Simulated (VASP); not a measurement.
This is a plane-wave VASP run with the r2SCAN meta-GGA and VASP's PBE PAW potentials (set 64).

Input for VASP

File KPOINTS:
```
Automatic
0
G
  10 10 8
0 0 0
```

**POSCAR**
```
HfB2
1
    1.5660102064    -2.7124094731    -0.0000000000
    1.5660102064     2.7124094731     0.0000000000
    0.0000000000     0.0000000000     3.4821228369
Hf B
1 2
Direct
  0.0046084487  -0.0046084487   0.0000000000
  0.3333330000   0.6666670000   0.5000000000
  0.6666670000   0.3333330000   0.5000000000
```

### INCAR
```
SYSTEM = HfB2
PREC = Accurate
ENCUT = 600
EDIFF = 1E-7
NELM = 100
ALGO = Normal
LREAL = .FALSE.
LASPH = .TRUE.
ISMEAR = 1
SIGMA = 0.1
METAGGA = R2SCAN
LMIXTAU = .TRUE.
LMAXMIX = 6
LWAVE = .FALSE.
LCHARG = .FALSE.
ISIF = 2
```

POTCAR, in this order: Hf_pv B (PBE.64 set). Program: vasp_std.

### Question
What will the output report for the number of irreducible k-points (NKPTS), number of bands (NBANDS), largest plane-wave count, number of space-group operations, FFT grid (NGX, NGY, NGZ)?

### Answer

- number of irreducible k-points (NKPTS): 155
- number of bands (NBANDS): 12
- largest plane-wave count: 998
- number of space-group operations: 4
- FFT grid (NGX, NGY, NGZ): 28 × 28 × 28

The compound is HfB2 in the AlB2 type structure. This cell was strained or had an atom moved on purpose.
